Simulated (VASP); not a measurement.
# K2TaNbO6 in VASP: single point with HSE06

Aim: the single point of K2TaNbO6 with HSE06.

Program: VASP 6.6.1. These are calculated values, not measurements. Logs are shortened: lines on timing, memory, paths and dates and some standing lists are left out, and cuts for length are marked.

### Step 1. The cell of the first run

The typed cell holds 40 atoms: a = 7.987 Å, b = 7.987 Å, c = 7.987 Å, α = 90.00°, β = 90.00°, γ = 90.00°.

### Step 2. Single point, HSE06

Contents of POSCAR:

```
K2TaNbO6
1.0
    7.9867430000      0.0000000000      0.0000000000
    0.0000000000      7.9867430000      0.0000000000
    0.0000000000      0.0000000000      7.9867430000
K Nb Ta O
8 4 4 24
Direct
    0.9976140000      0.9979120000      0.9988530000
    0.9978590000      0.9977390000      0.4981710000
    0.9980200000      0.4979130000      0.9984530000
    0.9980860000      0.4984550000      0.4986820000
    0.4978540000      0.9984520000      0.9989190000
    0.4979830000      0.9982880000      0.4984190000
    0.4973400000      0.4977460000      0.9986970000
    0.4975810000      0.4982870000      0.4988200000
    0.2445490000      0.2415950000      0.2417910000
    0.2439410000      0.2444740000      0.7417770000
    0.2409720000      0.7415910000      0.2453700000
    0.7409520000      0.7444630000      0.2447640000
    0.2478020000      0.7448290000      0.7456780000
    0.7448540000      0.2448190000      0.2486200000
    0.7442380000      0.2477900000      0.7485970000
    0.7477790000      0.7477890000      0.7450610000
    0.2529530000      0.2537770000      0.0046490000
    0.2529410000      0.2537310000      0.5046990000
    0.2528020000      0.7536720000      0.0041000000
    0.2528200000      0.7536940000      0.5040980000
    0.7528610000      0.2526420000      0.0031820000
    0.7528670000      0.2526520000      0.5032080000
    0.7527770000      0.7526080000      0.0036040000
    0.7528150000      0.7525670000      0.5036080000
    0.0032530000      0.2536840000      0.2536430000
    0.0027660000      0.2526140000      0.7536260000
    0.0038120000      0.7537690000      0.2537990000
    0.0023400000      0.7526420000      0.7537010000
    0.5032600000      0.2536840000      0.2536640000
    0.5027750000      0.2525690000      0.7536580000
    0.5038470000      0.7537380000      0.2537880000
    0.5023750000      0.7526520000      0.7537040000
    0.2535060000      0.0043580000      0.2542520000
    0.2522560000      0.0033240000      0.7542230000
    0.2534140000      0.5043460000      0.2543620000
    0.2522570000      0.5033440000      0.7541880000
    0.7533420000      0.0033360000      0.2530880000
    0.7522940000      0.0024140000      0.7531320000
    0.7533570000      0.5033220000      0.2530910000
    0.7522990000      0.5024110000      0.7531290000
```

Contents of INCAR.step1:

```
ALGO     = Normal         # electronic algorithm
EDIFF    = 1E-5           # SCF threshold, eV
ENCUT    = 520            # plane-wave cutoff, eV
GGA      = PE             # functional
ISIF     = 2              # what is computed and relaxed
ISMEAR   = -1             # smearing method
LASPH    = T              # aspherical terms in the spheres
LCHARG   = F              # write CHGCAR
LREAL    = Auto         
LWAVE    = T              # write WAVECAR
NBANDS   = 182            # bands
NELM     = 100            # most SCF steps
PREC     = Accurate       # precision mode
SIGMA    = 0.05           # smearing width, eV
```

Contents of INCAR.step2:

```
ALGO     = Normal         # electronic algorithm
EDIFF    = 1E-6           # SCF threshold, eV
ENCUT    = 520            # plane-wave cutoff, eV
GGA      = PE             # functional
HFSCREEN = 0.2079         # screening, 1/A
ISIF     = 2              # what is computed and relaxed
ISMEAR   = -1             # smearing method
ISTART   = 1            
LASPH    = T              # aspherical terms in the spheres
LCHARG   = F              # write CHGCAR
LHFCALC  = T              # exact exchange
LREAL    = Auto         
LWAVE    = F              # write WAVECAR
NBANDS   = 182            # bands
NELM     = 100            # most SCF steps
PREC     = Accurate       # precision mode
PRECFOCK = Fast         
SIGMA    = 0.05           # smearing width, eV
```

Contents of KPOINTS:

```
k-points
0
Gamma
  1 1 1
```

Potentials or basis: VASP PAW PBE potentials, release 64 (K_sv, Nb_sv, Ta_pv, O).

Command:

```bash
cat potpaw_PBE.64/K_sv/POTCAR potpaw_PBE.64/Nb_sv/POTCAR potpaw_PBE.64/Ta_pv/POTCAR potpaw_PBE.64/O/POTCAR > POTCAR
cp INCAR.step1 INCAR
mpirun -np 1 vasp_gam > vasp.out
cp INCAR.step2 INCAR
mpirun -np 1 vasp_gam > vasp.out
```

OUTCAR:

```text
EDIFF = 1E-6
   ENCUT = 520
   GGA = PE
   HFSCREEN = 0.2079
   ISIF = 2
   ISMEAR = -1
   ISTART = 1
   LASPH = T
   LHFCALC = T
   LREAL = Auto
   NELM = 100
   PREC = Accurate
   PRECFOCK = Fast

 ion  position               nearest neighbor table
   1  0.998  0.998  0.999-  23 2.77  28 2.77  38 2.77  37 2.82  27 2.82  34 2.82  19 2.82  21 2.82
                            26 2.82  25 2.88  17 2.89  33 2.89   9 3.38  14 3.46  15 3.47  16 3.48
   2  0.998  0.998  0.498-  27 2.76  37 2.77  24 2.77  20 2.82  33 2.82  22 2.82  38 2.83  25 2.83
                            28 2.83  26 2.88  34 2.88  18 2.89  10 3.40  16 3.44  14 3.46  13 3.46
   3  0.998  0.498  0.998-  26 2.77  21 2.77  40 2.77  36 2.82  17 2.82  39 2.82  25 2.82  28 2.82
                            23 2.82  19 2.88  27 2.89  35 2.89  11 3.38  13 3.46  16 3.47  15 3.48
   4  0.998  0.498  0.499-  25 2.77  39 2.77  22 2.77  24 2.82  18 2.82  35 2.82  40 2.83  27 2.83
                            26 2.83  28 2.88  36 2.88  20 2.88  11 3.41  10 3.43  13 3.43  16 3.44
   5  0.498  0.998  0.999-  19 2.77  34 2.77  32 2.77  30 2.82  31 2.82  33 2.82  38 2.83  17 2.83
                            23 2.83  21 2.88  37 2.88  29 2.88   9 3.41  12 3.43  14 3.43  15 3.44
   6  0.498  0.998  0.498-  33 2.76  31 2.76  20 2.77  29 2.83  18 2.83  24 2.83  37 2.83  32 2.83
                            34 2.83  38 2.87  22 2.88  30 2.88  14 3.43  10 3.43  15 3.44  16 3.44
   7  0.497  0.498  0.999-  17 2.76  36 2.77  30 2.77  29 2.82  35 2.82  32 2.82  19 2.83  40 2.83
                            21 2.83  23 2.88  39 2.88  31 2.89  12 3.40  15 3.44  13 3.46  14 3.46
   8  0.498  0.498  0.499-  35 2.76  18 2.76  29 2.77  20 2.83  31 2.83  30 2.83  36 2.83  22 2.83
                            39 2.83  40 2.87  32 2.88  24 2.88  13 3.43  12 3.43  16 3.44  15 3.44
   9  0.245  0.242  0.242-  17 1.90  33 1.90  25 1.93  29 2.07  35 2.10  18 2.10   1 3.38   5 3.41
[... 37 lines left out ...]
  39  0.753  0.503  0.253-  12 1.93  14 2.07   4 2.77   3 2.82   8 2.83   7 2.88
  40  0.752  0.502  0.753-  16 1.96  15 2.03   3 2.77   4 2.83   7 2.83   8 2.87

  LATTYP: Found a simple cubic cell.
 ALAT       =     7.9867430000

  Lattice vectors:

 A1 = (   7.9867430000,   0.0000000000,   0.0000000000)
 A2 = (   0.0000000000,   7.9867430000,   0.0000000000)
 A3 = (   0.0000000000,   0.0000000000,   7.9867430000)

Analysis of symmetry for initial positions (statically):
=====================================================================
 Subroutine PRICEL returns:
 Original cell was already a primitive cell.

 Routine SETGRP: Setting up the symmetry group for a
 simple cubic supercell.

 Subroutine GETGRP returns: Found  1 space group operations
 (whereof  1 operations were pure point group operations)
 out of a pool of 48 trial point group operations.

The static configuration has the point symmetry C_1 .

Analysis of symmetry for dynamics (positions and initial velocities):
[... 184 lines left out ...]
  volume/ion in A,a.u.               =      12.74        85.95
  Fermi-wavevector in a.u.,A,eV,Ry     =   1.390241  2.627174 26.296920  1.932769
  Thomas-Fermi vector in A             =   2.514195
   LORBIT       =      0    0 simple, 1 ext, 2 COOP (PROOUT), +10 PAW based schemes
   GGA     = PE    functional components
   LHFCALC =     T    Hartree Fock is set to
   PRECFOCK=fast      Normal, Fast or Accurate (Low or Medium for compatibility)
   ENCUT4O =  -1.0   cutoff for four orbital integrals eV
   NKREDX  =     1    reduce k-point grid by
   NKREDY  =     1    reduce k-point grid by
   NKREDZ  =     1    reduce k-point grid by
   AEXX    =    0.2500 exact exchange contribution
   HFSCREEN=    0.2079 screening length (either q_TF or 0.3 A-1)
   HFSCREENC=   0.2079 screening length for correlation (either q_TF or 0.3 A-1)
   ENCUTFOCK=  -1.0 apply spherical cutoff to Coloumb kernel
   IVDW    =     0    specifies the selected vdW correction
   LEPSILON=     F    determine dielectric tensor
   LRPA    =     F    only Hartree local field effects (RPA)
 non-spin polarized calculation
  energy-cutoff  :      520.00
  volume of cell :      509.46
 maximum number of plane-waves:      6807
 NGX is ok and might be reduce to    60
  NGX = 30; NGY = 30; NGZ = 30

 number of electron     312.0000200 magnetization

 Free energy of the ion-electron system (eV)
  ---------------------------------------------------
  ext. energy  EPLUGINS =         0.00000000
  ---------------------------------------------------
  free energy    TOTEN  =      -380.88649396 eV

  energy without entropy =     -380.88649396  energy(sigma->0) =     -380.88649396

 E-fermi :   2.8570     XC(G=0):  -8.9069

 val. band max:        1.5522329789   @ k =   0.0000   0.0000   0.0000
 cond. band min:       4.8331162820   @ k =   0.0000   0.0000   0.0000
 fundamental gap:      3.2808833032
 Fermi energy:         2.8569927075

 k-point     1 :       0.0000    0.0000    0.0000
  band No.  band energies     occupation
      1     -57.0131      2.00000
      2     -57.0129      2.00000
      3     -56.9512      2.00000
      4     -56.9484      2.00000
      5     -34.8825      2.00000
      6     -34.8640      2.00000
[... 160 lines left out ...]
    167       7.5472      0.00000
    168       7.5561      0.00000
 [bands above 168 left out]

------------------------ aborting loop because EDIFF is reached ----------------------------------------

  FORCE on cell =-STRESS in cart. coord.  units (eV):
  Direction    XX          YY          ZZ          XY          YZ          ZX
  --------------------------------------------------------------------------------------
  -------------------------------------------------------------------------------------
  Total        3.0267448      3.0104470      3.0494839      0.6892536      0.7044493      0.6370328
  in kB        9.5186917      9.4674373      9.5902031      2.1676068      2.2153950      2.0033797
  external PRESSURE =       9.5254440 kB  Pullay stress =       0.0000000 kB

 VOLUME and BASIS-vectors are now :
 -----------------------------------------------------------------------------
  energy-cutoff  :      520.00
  volume of cell :      509.46
      direct lattice vectors                 reciprocal lattice vectors
     7.986743000  0.000000000  0.000000000     0.125207484  0.000000000  0.000000000
     0.000000000  7.986743000  0.000000000     0.000000000  0.125207484  0.000000000
     0.000000000  0.000000000  7.986743000     0.000000000  0.000000000  0.125207484

 POSITION                                       TOTAL-FORCE (eV/Angst)
 -----------------------------------------------------------------------------------
      7.96769      7.97007      7.97758        -0.020213     -0.012358     -0.017612
      7.96964      7.96868      3.97876        -0.022742     -0.012342     -0.004564
      7.97093      3.97670      7.97439        -0.022757     -0.014499     -0.017961
      7.97146      3.98103      3.98284        -0.022625     -0.013320     -0.004355
      3.97623      7.97438      7.97811        -0.010027     -0.015081     -0.017926
      3.97726      7.97307      3.98074        -0.007761     -0.014118     -0.002664
[... 32 lines left out ...]
      6.01687      4.01990      2.02137         0.589885      0.893872      0.388006
      6.00842      4.01263      6.01505         0.410277      0.471645      0.413449
 -----------------------------------------------------------------------------------
    total drift:                                0.001879      0.011244      0.042519

  FREE ENERGIE OF THE ION-ELECTRON SYSTEM (eV)
  ---------------------------------------------------
  free  energy   TOTEN  =      -380.8864939607 eV

  energy  without entropy=     -380.8864939607  energy(sigma->0) =     -380.88649396
```

Run time: 13 min. Hardware: 1 thread of Intel Xeon Platinum 8259CL at 2.50GHz (Skylake/Cascade Lake), shared host; peak memory 0.69 GiB.

Results:

| Quantity | Value |
| --- | --- |
| Free energy | -380.8865 eV |
| Pressure | 1.0 GPa |
| Largest force | 3.387 eV/Å |
| Band gap on the k mesh | 3.28 eV |

Forces on the atoms (eV/Å):
```
K   -0.020 -0.012 -0.018
K   -0.023 -0.012 -0.005
K   -0.023 -0.014 -0.018
K   -0.023 -0.013 -0.004
K   -0.010 -0.015 -0.018
K   -0.008 -0.014 -0.003
K   -0.004 -0.011 -0.017
K   -0.006 -0.013 -0.005
Nb  -1.757 -2.079 -2.017
Nb  -1.640 -1.727 -2.092
Nb  -2.011 -2.079 -1.759
Nb  -2.089 -1.728 -1.644
Ta  -1.311 -1.631 -1.738
Ta  -1.735 -1.633 -1.314
Ta  -1.598 -1.247 -1.366
Ta  -1.361 -1.247 -1.600
O    0.462  0.548  0.976
O    0.458  0.544  0.998
O    0.492  0.583  0.870
O    0.481  0.578  0.568
O    0.522  0.409  0.475
O    0.520  0.406  0.490
O    0.506  0.397  0.891
O    0.497  0.392  0.563
O    0.873  0.583  0.492
O    0.891  0.397  0.507
O    0.976  0.549  0.462
O    0.476  0.411  0.523
O    0.570  0.579  0.483
O    0.562  0.392  0.498
O    0.999  0.545  0.458
O    0.491  0.408  0.522
O    0.535  0.962  0.538
O    0.386  0.891  0.589
O    0.539  0.964  0.534
O    0.382  0.551  0.586
O    0.587  0.553  0.384
O    0.413  0.471  0.411
O    0.590  0.894  0.388
O    0.410  0.472  0.413
```

Stress tensor (GPa, compression positive):
```
0.95 0.22 0.20
0.22 0.95 0.22
0.20 0.22 0.96
```

Caveat: the k points lie up to 0.79 Å⁻¹ apart; the PAW data sets were made with another functional, which shifts forces and pressure a little; spin-orbit coupling is left out, which moves the levels of the heavy elements.
